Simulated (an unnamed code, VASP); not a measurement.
## One calculation of LuTeBr, two programs

INCAR

```
ALGO     = Fast           # electronic algorithm
DIPOL    = 0.5 0.5 0.500
EDIFF    = 1E-6           # SCF threshold, eV
EDIFFG   = -0.01          # ionic threshold
ENCUT    = 520            # plane-wave cutoff, eV
GGA      = PE             # functional
IBRION   = 2              # ionic algorithm
IDIPOL   = 3            
ISIF     = 2              # what is computed and relaxed
ISMEAR   = 0              # smearing method
IVDW     = 12             # dispersion correction
LASPH    = T              # aspherical terms in the spheres
LCHARG   = F              # write CHGCAR
LDIPOL   = T            
LREAL    = F              # projectors in reciprocal space
LWAVE    = F              # write WAVECAR
NELM     = 60             # most SCF steps
NSW      = 60             # ionic steps
PREC     = Accurate       # precision mode
SIGMA    = 0.02           # smearing width, eV
```

File KPOINTS:

```
k-points
0
Gamma
  9 9 1
```

File POSCAR:

```
LuTeBr
1.0
    4.3403223866      0.0000000000      0.0000000000
   -2.1701611933      3.5798375689      0.0000000000
    0.0000000000      0.0000000000     32.0000000000
Lu Te Br
1 1 1
Direct
    0.0000000000      0.0000000000      0.5007930117
    0.3333333333      0.6666666667      0.5525543531
    0.6666666667      0.3333333333      0.4466526352
```

Input for the unnamed code:

```yaml
crystal:
  lattice:
    - [4.3403223866, 0.0, 0.0]
    - [-2.1701611933, 3.5798375689, 0.0]
    - [0.0, 0.0, 32.0]
  atoms:
    - { symbol: Lu, position: [0.0, 0.0, 0.5007930117] }
    - { symbol: Te, position: [0.3333333333, 0.6666666667, 0.5525543531] }
    - { symbol: Br, position: [0.6666666667, 0.3333333333, 0.4466526352] }
  periodic: [true, true, false]
basis:
  ecutwfc: 420
kpoints:
  mp_grid: { grid: [9, 9, 1] }
  band_path:
    path:
      - [0, 0, 0]
      - [0.5, 0, 0]
      - [0.3333333333333, 0.3333333333333, 0]
      - [0, 0, 0]
    npoints: 8
hamiltonian:
  xc: pbe
  dispersion: d3bj
scf:
  occupations: { method: gaussian, width: 0.02 }
output:
  forces: true
  stress: true
  eigenvalues: true
  write_density: true
  write_potential: true
  elf: true
  volumetric_format: npy
relax:
  adjacent_minimum: "off"
  f_tol: 0.01
  max_steps: 40
```

Change from the starting cell: strain along x +0.050, atoms relaxed.

Alike in both runs: task relaxation of the atoms; functional PBE; dispersion D3(BJ); k mesh 9 × 9 × 1; occupations gaussian, width 0.02 eV; no spin polarisation.

|  | VASP | unnamed code |
| --- | --- | --- |
| version | VASP 6.6.1 | unnamed code |
| potentials or method | VASP PAW PBE potentials, release 64 (Lu, Te, Br) | scalar-relativistic, plane waves, PAW |
| plane-wave cutoff (eV) | 520 | 420 |
| valence electrons in the cell | 38 | 48 |

```csv
,VASP,unnamed code,unnamed code less VASP
"gap on the k mesh at the Fermi level, each at its own relaxed structure (eV)",1.88,1.89,+0.011
energy change over the relaxation (meV/atom),-5,-6,-0.7
```

The two sets of potentials don't hold the same shells in valence. The unnamed code warned: «stress_scf_threshold_loose».

Caveats: spin-orbit coupling is left out, which moves the levels of the heavy elements.

How long it took:

|  | unnamed code | VASP |
| --- | --- | --- |
| wall time | 120 s | not given |
| run on | 2 threads | 1 core |
| processor | Arm Neoverse V2 | Intel Xeon 6975P-C (Granite Rapids) |
| launch command | `dft run input.yaml --threads 2 --pin off --max-ram 4096MiB --backend cpu --events-out ev --progress --plain --runs-dir out` | `mpirun -np 1 vasp_std > vasp.out` |

Each run was timed once on a shared host, so it is rough. The unnamed code's time covers its whole relaxation, of 5 steps. The unnamed code was a development build.
